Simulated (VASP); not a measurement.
# Te2W in VASP: notebook

Runs on Te2W. Level: PBE+D3(BJ). Tasks: single point.

Everything below comes from runs of VASP 6.6.1. Logs are shortened: lines on timing, memory, paths and dates and some standing lists are left out, and cuts for length are marked.

## 1. The cell of the first run

The cell holds a slab with vacuum, 6 atoms: a = 3.454 Å, b = 3.454 Å, c = 25.018 Å, α = 90.00°, β = 90.00°, γ = 120.00°.

## 2. Single point, PBE+D3(BJ) (layers slid over each other, then relaxed in part)

Contents of INCAR:

```
SYSTEM = Te2W
  PREC = Accurate
  ENCUT = 400
  EDIFF = 1E-6
  ISMEAR = 0
  SIGMA = 0.1
  LREAL = .False.
  LASPH = .True.
  NELM = 120
  ALGO = Normal
  ISIF = 2
  LWAVE = .False.
  LCHARG = .False.
  LDIPOL = .True.
  IDIPOL = 3
  DIPOL = 0.5 0.5 0.400
  GGA = PE
  IVDW = 12
  NBANDS = 35
  GGA_COMPAT = .False.
  NELMDL = -8
```

Contents of KPOINTS:

```
regular mesh
0
Gamma
  12 12 1
  0 0 0
```

Contents of POSCAR:

```
Te2W
1.0
    3.4540060812      0.0000000000      0.0000000000
   -1.7270030406      2.9912570111      0.0000000000
    0.0000000000      0.0000000000     25.0177446193
W Te
2 4
Direct
    0.0000000000      0.0000000000      0.2548362680
    1.0000000000      1.3333333333      0.5460547696
    0.3333333333      0.6666666667      0.3298752133
    0.6666666667      0.3333333333      0.1798723294
    0.6666666667      0.6666666667      0.6210232187
    0.3333333333      1.0000000000      0.4710151214
```

Potentials or basis: VASP PAW PBE potentials, release 64 (W_sv, Te).

The run is started by

```
$ cat potpaw_PBE.64/W_sv/POTCAR potpaw_PBE.64/Te/POTCAR > POTCAR
$ mpirun -np 1 vasp_std > vasp.out
```

OUTCAR:

```text
SYSTEM = Te2W
   PREC = Accurate
   ENCUT = 400
   EDIFF = 1E-6
   ISMEAR = 0
   LREAL = .False.
   LASPH = .True.
   NELM = 120
   ISIF = 2
   GGA = PE
   IVDW = 12
   NELMDL = -8
 IVDW          = 12

 ion  position               nearest neighbor table
   1  0.000  0.000  0.255-   4 2.74   4 2.74   4 2.74   3 2.74   3 2.74   3 2.74
   2  0.000  0.333  0.546-   5 2.74   5 2.74   5 2.74   6 2.74   6 2.74   6 2.74
   3  0.333  0.667  0.330-   1 2.74   1 2.74   1 2.74
   4  0.667  0.333  0.180-   1 2.74   1 2.74   1 2.74
   5  0.667  0.667  0.621-   2 2.74   2 2.74   2 2.74
   6  0.333  0.000  0.471-   2 2.74   2 2.74   2 2.74

  LATTYP: Found a hexagonal cell.
 ALAT       =     3.4540060812
 C/A-ratio  =     7.2431096041

  Lattice vectors:

 A1 = (   3.4540060812,   0.0000000000,   0.0000000000)
 A2 = (  -1.7270030406,   2.9912570111,   0.0000000000)
 A3 = (   0.0000000000,   0.0000000000,  25.0177446193)

Analysis of symmetry for initial positions (statically):
=====================================================================
 Subroutine PRICEL returns:
 Original cell was already a primitive cell.

 Routine SETGRP: Setting up the symmetry group for a
 hexagonal supercell.

 Subroutine GETGRP returns: Found  2 space group operations
 (whereof  1 operations were pure point group operations)
 out of a pool of 24 trial point group operations.

The static configuration has the point symmetry C_1 .
 The point group associated with its full space group is C_2 .

Analysis of symmetry for dynamics (positions and initial velocities):
=====================================================================
 Subroutine PRICEL returns:
 Original cell was already a primitive cell.

 Routine SETGRP: Setting up the symmetry group for a
 hexagonal supercell.

 Subroutine GETGRP returns: Found  2 space group operations
 (whereof  1 operations were pure point group operations)
 out of a pool of 24 trial point group operations.

The dynamic configuration has the point symmetry C_1 .
 The point group associated with its full space group is C_2 .

 Subroutine INISYM returns: Found  2 space group operations
 (whereof  1 operations are pure point group operations),
 and found     1 'primitive' translations

----------------------------------------------------------------------------------------

                                     Primitive cell

  volume of cell :     258.4788

  direct lattice vectors                    reciprocal lattice vectors
[... 105 lines left out ...]
   PSTRESS=    0.0 pullay stress
   NELECT =      52.0000    total number of electrons
   NUPDOWN=      -1.0000    fix difference up-down
   EMIN   =  10.00;   EMAX   =-10.00  energy-range for DOS
   EFERMI =   0.00;   METHOD = LEGACY
   ISMEAR =     0;   SIGMA  =   0.10  broadening in eV -4-tet -1-fermi 0-gaus
   EFERMI_NEDOS =   21; number of points for ismear=-14 and -15
   IALGO  =     38    algorithm
   IMIX   =      4    mixing-type and parameters
     AMIX     =   0.40;   BMIX     =  1.00
     AMIX_MAG =   1.60;   BMIX_MAG =  1.00
  volume/ion in A,a.u.               =      43.08       290.72
  Fermi-wavevector in a.u.,A,eV,Ry     =   0.959255  1.812730 12.519687  0.920171
  Thomas-Fermi vector in A             =   2.088435
   LORBIT       =      0    0 simple, 1 ext, 2 COOP (PROOUT), +10 PAW based schemes
   GGA     = PE    functional components
   LHFCALC =     F    Hartree Fock is set to
   AEXX    =    0.0000 exact exchange contribution
   IVDW    =    12    specifies the selected vdW correction
   LEPSILON=     F    determine dielectric tensor
   LRPA    =     F    only Hartree local field effects (RPA)
 non-spin polarized calculation
 Gauss-broadening in eV      SIGMA  =   0.10
  energy-cutoff  :      400.00
  volume of cell :      258.48
 maximum number of plane-waves:      4737
   NGX = 11   NGY = 11   NGZ = 81

 dipolmoment           0.000000      0.000000      0.000114 electrons x Angstroem

 number of electron      52.0000003 magnetization

 dipolmoment           0.000000      0.000000     -0.000679 electrons x Angstroem

 Free energy of the ion-electron system (eV)
  ---------------------------------------------------
  ext. energy  EPLUGINS =         0.00000000
  ---------------------------------------------------
  free energy    TOTEN  =       -37.66378572 eV

  energy without entropy =      -37.65407817  energy(sigma->0) =      -37.65893194

 E-fermi :   3.3177     XC(G=0):  -6.5363

 val. band max:        3.2785158253   @ k =   0.2500   0.2500   0.0000
 cond. band min:       3.3364615823   @ k =   0.2500   0.1667   0.0000
 fundamental gap:      0.0579457571
 Fermi energy:         3.3176670392

 k-point     1 :       0.0000    0.0000    0.0000
  band No.  band energies     occupation
      1     -71.2185      2.00000
      2     -71.2167      2.00000
      3     -35.4220      2.00000
      4     -35.4203      2.00000
      5     -35.3963      2.00000
      6     -35.3944      2.00000
[... 901 lines left out ...]
     34       6.5462      0.00000
     35       7.3864      0.00000

 [... further k-points ...]

------------------------ aborting loop because EDIFF is reached ----------------------------------------

 vacuum level on the upper side and lower side of the slab       (xc-potential included)        -0.137        -0.124

 Edisp (eV)   -2.77684

 E8    (eV) :    -1.3473

  FORCE on cell =-STRESS in cart. coord.  units (eV):
  Direction    XX          YY          ZZ          XY          YZ          ZX
  --------------------------------------------------------------------------------------
  -------------------------------------------------------------------------------------
  Total      -0.05424     0.08827     0.02769    -0.12342     0.48850    -0.28203
  in kB      -0.33623     0.54714     0.17162    -0.76502     3.02794    -1.74818
  external pressure =        0.13 kB  Pullay stress =        0.00 kB

 VOLUME and BASIS-vectors are now :
 -----------------------------------------------------------------------------
  energy-cutoff  :      400.00
  volume of cell :      258.48
      direct lattice vectors                 reciprocal lattice vectors
     3.454006081  0.000000000  0.000000000     0.289518888  0.167153808  0.000000000
    -1.727003041  2.991257011  0.000000000     0.000000000  0.334307616  0.000000000
     0.000000000  0.000000000 25.017744619     0.000000000  0.000000000  0.039971629

 POSITION                                       TOTAL-FORCE (eV/Angst)
 -----------------------------------------------------------------------------------
      0.00000      0.00000      6.37543         0.002372     -0.029098      0.000153
     -0.57567      0.99709     13.66106        -0.024014      0.016603     -0.000153
     -0.00000      1.99417      8.25273         0.055310     -0.076168      0.015605
      1.72700      0.99709      4.50000         0.004077     -0.001704     -0.014759
      1.15134      1.99417     15.53660         0.000563      0.004383      0.014759
      1.15134      0.00000     11.78374        -0.038308      0.085984     -0.015605
 -----------------------------------------------------------------------------------
    total drift:                                0.000198      0.000091     -0.059897

  FREE ENERGIE OF THE ION-ELECTRON SYSTEM (eV)
  ---------------------------------------------------
  free  energy   TOTEN  =       -40.4406283942 eV

  energy  without entropy=      -40.4309208384  energy(sigma->0) =      -40.43577462

 vacuum level on the upper side and lower side of the slab         7.198         7.212
```

Wall time 8.4 min (1 thread of Oxide Virtual Turin-like, shared host); peak memory 0.39 GiB.

What came out:

| Quantity | Value |
| --- | --- |
| Free energy | -40.4406 eV |
| Largest force | 0.095 eV/Å |
| Band gap on the k mesh | zero (bands 26 and 27 overlap by 0.11 eV) |
| Dispersion energy per atom | -0.463 eV |

Forces on the atoms (eV/Å):
```
W    0.002 -0.029  0.000
W   -0.024  0.017  0.000
Te   0.055 -0.076  0.016
Te   0.004 -0.002 -0.015
Te   0.001  0.004  0.015
Te  -0.038  0.086 -0.016
```

Levels at points of the mesh, in eV from the Fermi level:
| k point | band 24 | band 25 | band 26 | band 27 | band 28 | band 29 |
| --- | --- | --- | --- | --- | --- | --- |
| (0.00, 0.00, 0.00) | -0.62 | -0.61 | -0.61 | 1.39 | 1.39 | 1.46 |
| (0.50, 0.00, 0.00) | -1.87 | -0.83 | -0.76 | 1.05 | 1.27 | 1.27 |
| (0.00, 0.50, 0.00) | -2.03 | -0.82 | -0.76 | 1.23 | 1.27 | 1.27 |

Caveat: the cell differs from its parent crystal (layers slid over each other, then relaxed in part); spin-orbit coupling is left out, which moves the levels of the heavy elements.

## 3. Single point, PBE+D3(BJ) (layers slid over each other, then relaxed in part)

Contents of INCAR:

```
SYSTEM = Te2W
PREC = Accurate ; ENCUT = 400
EDIFF = 1E-6 ; ISMEAR = 0
SIGMA = 0.1 ; LREAL = .False.
LASPH = .True. ; NELM = 120
ALGO = Normal ; ISIF = 2
LWAVE = .False. ; LCHARG = .False.
LDIPOL = .True. ; IDIPOL = 3
DIPOL = 0.5 0.5 0.406 ; GGA = PE
IVDW = 12 ; NBANDS = 35
GGA_COMPAT = .False. ; NELMDL = -8
```

KPOINTS is that of step 2.

Contents of POSCAR:

```
Te2W
1.0
    3.4540060812      0.0000000000      0.0000000000
   -1.7270030406      2.9912570111      0.0000000000
    0.0000000000      0.0000000000     25.0177446193
W Te
2 4
Direct
    0.0000000000      0.0000000000      0.2548704403
    1.0000000000      1.1666666667      0.5570373446
    0.3333333333      0.6666666667      0.3299337586
    0.6666666667      0.3333333333      0.1798723294
    0.6666666667      0.5000000000      0.6320320148
    0.3333333333      0.8333333333      0.4819717066
```

Potentials or basis: VASP PAW PBE potentials, release 64 (W_sv, Te).

The run is started by

```
$ cat potpaw_PBE.64/W_sv/POTCAR potpaw_PBE.64/Te/POTCAR > POTCAR
$ mpirun -np 1 vasp_std > vasp.out
```

It took 9.5 min on 1 thread of Oxide Virtual Turin-like, shared host; peak memory 0.4 GiB.

It converged, with:

```
Free energy                : -40.3846 eV
Largest force              : 0.048 eV/Å
Band gap on the k mesh     : zero (bands 26 and 27 overlap by 0.13 eV)
Dispersion energy per atom : -0.453 eV
```

Forces on the atoms (eV/Å):
```
W    0.005 -0.014 -0.001
W   -0.010  0.011  0.001
Te   0.025 -0.039  0.014
Te   0.002 -0.002 -0.013
Te  -0.001  0.002  0.013
Te  -0.021  0.041 -0.014
```

Levels at points of the mesh, in eV from the Fermi level:
```csv
k point,band 22,band 23,band 24,band 25,band 26,band 27,band 28,band 29,band 30,band 31
"(0.00, 0.00, 0.00)",-1.16,-0.62,-0.62,-0.61,-0.61,1.40,1.41,1.46,1.47,3.25
"(0.50, 0.00, 0.00)",-2.49,-2.20,-1.94,-0.80,-0.76,1.12,1.27,1.27,1.50,2.31
"(0.00, 0.50, 0.00)",-2.51,-2.19,-1.97,-0.82,-0.75,1.15,1.27,1.27,1.48,2.33
```

Caveat: the cell differs from its parent crystal (layers slid over each other, then relaxed in part); spin-orbit coupling is left out, which moves the levels of the heavy elements.

The gap in the log of VASP goes by the Fermi energy; the results here count the filled bands.